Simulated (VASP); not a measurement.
Computed with PBE GGA with D4 dispersion, VASP's PBE PAW potentials (set 64) (plane waves; VASP).

The input files of a VASP run:

KPOINTS:
```
k-points along high-symmetry lines
8
Line-mode
Reciprocal
  0.000000   0.000000   0.000000 ! GAMMA
 -0.500000   0.500000   0.000000 ! Y

 -0.500000   0.500000   0.000000 ! Y
 -0.274939   0.725061   0.000000 ! C_0

  0.274939   0.274939   0.000000 ! SIGMA_0
  0.000000   0.000000   0.000000 ! GAMMA

  0.000000   0.000000   0.000000 ! GAMMA
  0.000000   0.000000   0.500000 ! Z

  0.000000   0.000000   0.500000 ! Z
  0.274939   0.274939   0.500000 ! A_0

 -0.274939   0.725061   0.500000 ! E_0
 -0.500000   0.500000   0.500000 ! T

 -0.500000   0.500000   0.500000 ! T
 -0.500000   0.500000   0.000000 ! Y

  0.000000   0.000000   0.000000 ! GAMMA
  0.000000   0.500000   0.000000 ! S

  0.000000   0.500000   0.000000 ! S
  0.000000   0.500000   0.500000 ! R

  0.000000   0.500000   0.500000 ! R
  0.000000   0.000000   0.500000 ! Z

  0.000000   0.000000   0.500000 ! Z
 -0.500000   0.500000   0.500000 ! T
```

**POSCAR**
```
P
5.3525760
  0.3096800161  -0.9508409297   0.0000000000
  0.3096800161   0.9508409297   0.0000000000
  0.0000000000   0.0000000000   0.7816742495
P
4
direct
  0.1062508723   0.8937491277   0.9270105133
  0.3937491277   0.6062508723   0.4270105133
  0.6062508723   0.3937491277   0.5729894867
  0.8937491277   0.1062508723   0.0729894867
```

**INCAR**
```
! general
SYSTEM = P
PREC   = Accurate
ENCUT  = 520
LREAL  = .FALSE.
LASPH  = .TRUE.   ! aspherical one-centre terms
ICHARG = 11

! electronic loop
EDIFF  = 1E-7   ! SCF stop (eV)
NELM   = 100   ! most electronic steps
ALGO   = Normal   ! blocked Davidson

! smearing
ISMEAR = 0
SIGMA  = 0.05

! functional
GGA    = PE   ! PBE
IVDW   = 13   ! D4

! output
LWAVE  = .FALSE.
LCHARG = .FALSE.
LORBIT = 11
```

POTCAR, in this order: P (PBE.64 set). Program: vasp_std. Read from the step before: CHGCAR.

Output of the run:

OSZICAR:
```
       N       E                     dE             d eps       ncg     rms          rms(c)
DAV:   1     0.643561101402E+02    0.64356E+02   -0.85330E+03  2464   0.122E+03
DAV:   2    -0.151251646271E+02   -0.79481E+02   -0.76771E+02  3244   0.176E+02
DAV:   3    -0.190716555882E+02   -0.39465E+01   -0.39018E+01  3316   0.410E+01
DAV:   4    -0.191307343909E+02   -0.59079E-01   -0.59002E-01  3064   0.551E+00
DAV:   5    -0.191317724536E+02   -0.10381E-02   -0.10378E-02  3348   0.678E-01
DAV:   6    -0.191318021768E+02   -0.29723E-04   -0.29724E-04  3132   0.106E-01
DAV:   7    -0.191318030870E+02   -0.91022E-06   -0.90927E-06  3446   0.156E-02
DAV:   8    -0.191318031227E+02   -0.35654E-07   -0.35334E-07  2706   0.272E-03
   1 F= -.20804747E+02 E0= -.20804426E+02  d E =-.641966E-03
```

### OUTCAR
```
 val. band max:        7.4688920646   @ k =  -0.4357   0.5643   0.0000

 cond. band min:       7.4944411204   @ k =  -0.4035   0.5965   0.0000



 k-point     1 :       0.0000    0.0000    0.0000
  band No.  band energies     occupation
      1      -8.6207      2.00000
      2      -5.2833      2.00000
      3      -1.7906      2.00000
      4       0.1007      2.00000
      5       2.3001      2.00000
      6       3.1251      2.00000
      7       3.3307      2.00000
      8       4.5238      2.00000
      9       4.7439      2.00000
     10       5.9998      2.00000
     11       8.3869      0.00000
     12       8.6462      0.00000
     13       9.3016      0.00000
     14      10.8290      0.00000

 k-point     2 :      -0.0714    0.0714    0.0000
  band No.  band energies     occupation
      1      -8.6066      2.00000
      2      -5.3282      2.00000
      3      -1.7824      2.00000
      4       0.1530      2.00000
      5       2.3269      2.00000
      6       3.0556      2.00000
      7       3.3128      2.00000
      8       4.4873      2.00000
      9       4.7717      2.00000
     10       6.1022      2.00000
     11       8.4413      0.00000
     12       8.5795      0.00000
     13       9.3699      0.00000
     14      10.8111      0.00000

 k-point     3 :      -0.1429    0.1429    0.0000
  band No.  band energies     occupation
      1      -8.5657      2.00000
      2      -5.4522      2.00000
      3      -1.7590      2.00000
      4       0.2993      2.00000
      5       2.3887      2.00000
      6       2.8782      2.00000
      7       3.2657      2.00000
      8       4.4158      2.00000
      9       4.8465      2.00000
     10       6.3762      2.00000
     11       8.4377      0.00000
     12       8.5555      0.00000
     13       9.5141      0.00000
     14      10.7634      0.00000

 k-point     4 :      -0.2143    0.2143    0.0000
  band No.  band energies     occupation
      1      -8.5026      2.00000
...
```

The density is held fixed in this step, so its total energy and stress have no physical meaning.

The "val. band max" and "cond. band min" printed above aren't the edges of a gap: both lie in band 11, which is partly filled at these k-points. At this level and geometry the crystal comes out as a metal with no gap, whereas real black phosphorus is a narrow-gap semiconductor.

The compound is P in the black structure. It was relaxed first, which changed the volume by -7 %.
